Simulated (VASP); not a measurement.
Data:

```yaml
crystal:
  lattice:
    - [0.00000, 2.80147, 2.80147]
    - [2.80147, 0.00000, 2.80147]
    - [2.80147, 2.80147, 0.00000]
  atoms:
    - { symbol: Cr, position: [0.00000, 0.00000, 0.00000], spin: 3.6 }
    - { symbol: Te, position: [0.50000, 0.50000, 0.50000], spin: -0.1 }
```

Calculation: PBEsol GGA, VASP's PBE PAW potentials (set 64) (plane waves; VASP 6.6.1). Settings: 400 eV cut-off, Gaussian smearing of 0.050 eV, potentials Cr_pv Te.

Unless said otherwise, spin-orbit coupling is left out, though it shifts the bands of the heavy elements here.

Problem. Estimate the cell moment, band gap (along the path) with the smallest direct gap where there is one.

Solution. 
- band gap (along the path) = none (metal, semimetal or under 0.01 eV)
- cell moment = 3.95 μB

The structure was generated: CrTe was put into the rock salt type (Fm-3m), which need not be its known phase. It was relaxed first, which changed the volume by -18 %.
